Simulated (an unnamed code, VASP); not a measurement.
# H24C176N (C(110) slab, H on the bottom face, stepped): VASP beside the unnamed code, part 2 of 2

Aim: how closely do two programs agree when they are given the same cell, functional and k mesh? Of the first pair: The structure shown is the start of the unnamed-code relaxation below; VASP solves that cell, so the two are compared at the walk's first step.

VASP 6.6.1 and the unnamed code.

So far. Step 4 (Differences): The forces differ by 11 meV/Å r.m.s., which is 2.1 % of the r.m.s. force of 0.512 eV/Å (both taken over all components). Where the cell holds vacuum, a pressure given here is an average over it and none of the material. Step 5 (unnamed code: relaxation, PBE with D3(BJ)): This is the run of step 2 again, met here at its other cell.

### 6. VASP: single point, PBE with D3(BJ), relaxed atoms in a fixed cell, pair 2

Level of this step: PBE with D3(BJ); plane waves and PAW (C, N, H) (VASP).

The same cell, functional, mesh and smearing now go to VASP, with its own data sets.

INCAR reads:

```
SYSTEM = H24C176N
PREC = Accurate
ENCUT = 520
EDIFF = 1E-06
NELM = 120
ISMEAR = -1
SIGMA = 0.05
LREAL = Auto
ALGO = Normal
GGA = PE
IVDW = 12
NBANDS = 507
LORBIT = 11
LWAVE = .FALSE.
LCHARG = .FALSE.
ISIF = 2
LASPH = .TRUE.
GGA_COMPAT = .FALSE.
```

POSCAR reads:

```
H24C176N
1.0
   10.0890000000      0.0000000000      0.0000000000
    0.0000000000     10.7010000000      0.0000000000
    0.0000000000      0.0000000000     19.7178600000
C N H
176 1 24
Direct
    0.8719600000      0.1709100000      0.2994300000
    0.0006600000      0.0815200000      0.2984500000
[... 9 atom lines left out ...]
    0.8789800000      0.2481800000      0.6223000000
[... 9 atom lines left out ...]
    0.1244500000      0.2519800000      0.4876500000
    0.1252700000      0.1684500000      0.5503800000
[... 2 atom lines left out ...]
    0.1259900000      0.2547700000      0.6125100000
    0.1219500000      0.1817200000      0.6793400000
    0.2500200000      0.1103700000      0.6807100000
[... 1 atom line left out ...]
    0.1148100000      0.2996000000      0.7250100000
[... 9 atom lines left out ...]
    0.9996600000      0.4186000000      0.5530600000
    0.0034000000      0.3350200000      0.6159800000
    0.8791900000      0.5805100000      0.6226400000
    0.8789900000      0.4822000000      0.6804700000
    0.0191800000      0.4100100000      0.6825000000
[... 8 atom lines left out ...]
    0.3747200000      0.1683300000      0.5503800000
[... 2 atom lines left out ...]
    0.3740300000      0.2547500000      0.6125000000
    0.3781200000      0.1816800000      0.6793700000
[... 1 atom line left out ...]
    0.3850000000      0.2994400000      0.7250700000
[... 6 atom lines left out ...]
    0.2501000000      0.3347200000      0.4871700000
    0.1248900000      0.5858000000      0.4883300000
    0.1252000000      0.5028600000      0.5513400000
    0.2500700000      0.4209800000      0.5501000000
    0.2500300000      0.3353300000      0.6083300000
    0.1269200000      0.5891300000      0.6133200000
    0.1222400000      0.5163500000      0.6799800000
    0.2499400000      0.3458700000      0.7274100000
    0.1158000000      0.6292100000      0.7281500000
[... 10 atom lines left out ...]
    0.0030400000      0.6677800000      0.6166900000
[... 2 atom lines left out ...]
    0.0154100000      0.7456000000      0.6820400000
[... 11 atom lines left out ...]
    0.6210700000      0.2482500000      0.6222700000
[... 9 atom lines left out ...]
    0.3755400000      0.5856200000      0.4883200000
    0.3749200000      0.5028000000      0.5513400000
    0.5003500000      0.4185200000      0.5530100000
    0.4966200000      0.3350000000      0.6159600000
    0.3731000000      0.5891200000      0.6133100000
    0.3778100000      0.5163300000      0.6799700000
    0.4809800000      0.4101100000      0.6824300000
    0.3841700000      0.6292400000      0.7281400000
[... 9 atom lines left out ...]
    0.2500500000      0.7543300000      0.5506200000
    0.2499800000      0.6757700000      0.6135100000
[... 2 atom lines left out ...]
    0.2499100000      0.7761000000      0.6804800000
    0.2499700000      0.6765600000      0.7309200000
[... 12 atom lines left out ...]
    0.6208400000      0.5805300000      0.6226300000
    0.6210400000      0.4822000000      0.6804400000
[... 11 atom lines left out ...]
    0.4969600000      0.6677500000      0.6167000000
[... 2 atom lines left out ...]
    0.4844800000      0.7455600000      0.6820900000
[... 15 atom lines left out ...]
    0.2500400000      0.4487200000      0.6825200000
[... 23 atom lines left out ...]
    0.7495700000      0.6925000000      0.2547800000
```

KPOINTS reads:

```
Automatic mesh
0
Gamma
1 1 1
0 0 0
```

PAW data sets: C, N and H (PBE family, release 64).

On the command line:

```sh
$ export OMP_NUM_THREADS=3
$ mpirun -np 1 vasp_gam
```

The log of the run:

```text
[... set-up lines as in an earlier step ...]
 entering main loop
       N       E                     dE             d eps       ncg     rms          rms(c)
DAV:   1     0.675038907022E+04    0.67504E+04   -0.40280E+05  1038   0.139E+03
DAV:   2    -0.951528548777E+03   -0.77019E+04   -0.73111E+04  1401   0.344E+02
DAV:   3    -0.169654323284E+04   -0.74501E+03   -0.73439E+03  1300   0.108E+02
DAV:   4    -0.172220343731E+04   -0.25660E+02   -0.25551E+02  1364   0.216E+01
[...]
DAV:  29    -0.165103069192E+04   -0.36950E-05   -0.27779E-07   844   0.635E-04    0.530E-04
DAV:  30    -0.165103069419E+04   -0.22727E-05   -0.16576E-07   860   0.555E-04    0.290E-04
DAV:  31    -0.165103069487E+04   -0.68318E-06   -0.58894E-08   836   0.298E-04
   1 F= -.16808946E+04 E0= -.16808521E+04  d E =-.849906E-01
```

Parts of OUTCAR (step 6):

```text
  FREE ENERGIE OF THE ION-ELECTRON SYSTEM (eV)
  ---------------------------------------------------
  free  energy   TOTEN  =     -1680.8945983271 eV

  energy  without entropy=    -1680.8096076856  energy(sigma->0) =    -1680.85210301
```

### 7. Differences

Forces on 10 of the 201 atoms, those with the largest forces and the largest differences (eV/Å; atoms numbered as in POSCAR):

```csv
atom,"unnamed code x, y, z","VASP x, y, z"
C1,"1.178, -3.837, 0.753","1.188, -3.847, 0.737"
C2,"-0.523, 3.247, 0.971","-0.533, 3.251, 0.965"
C59,"-0.009, 0.036, 0.024","0.044, 0.033, 0.038"
C60,"-2.254, 1.322, 0.502","-2.276, 1.329, 0.499"
C73,"0.007, -0.034, 0.006","0.007, -0.059, 0.060"
C75,"1.286, -1.063, -1.925","1.296, -1.067, -1.921"
C90,"-0.517, 3.387, 1.331","-0.513, 3.378, 1.324"
C133,"0.010, -0.002, -0.003","-0.042, -0.001, 0.014"
C149,"-0.830, 2.332, 0.691","-0.846, 2.328, 0.679"
C164,"-0.756, 2.433, 1.556","-0.768, 2.433, 1.534"
```

The forces differ by 11 meV/Å r.m.s., which is 2.3 % of the r.m.s. force of 0.500 eV/Å (both taken over all components). Where the cell holds vacuum, a pressure given here is an average over it and none of the material.

### 8. What came out

```
r.m.s. force difference (single point, PBE with D3(BJ), start cell, pair 1)                    : 2.1 % of the r.m.s. force
r.m.s. force difference (single point, PBE with D3(BJ), relaxed atoms in a fixed cell, pair 2) : 2.3 % of the r.m.s. force
```

In words: The r.m.s. force difference is 2.3 % of the r.m.s. force (single point, PBE with D3(BJ), relaxed atoms in a fixed cell, pair 2), within the 3 % picked in this series as the mark of a large difference. How closely two codes agree says nothing of how well the functional describes the real material.

[Lines on the potential files, build, host, timing and source positions are cut from VASP's logs without a mark.]

[Logs are printed without paths, hosts, clocks, repeated set-up lines and the standing remarks that a program may print on its own settings, such as how far it seeks lower states.]

[Hosts, paths, dates, database ids (printed as entryN), source tags and the programs' standing remarks are cut or masked in the printed files.]

[VASP runs that did not converge can be left out without a line of their own.]
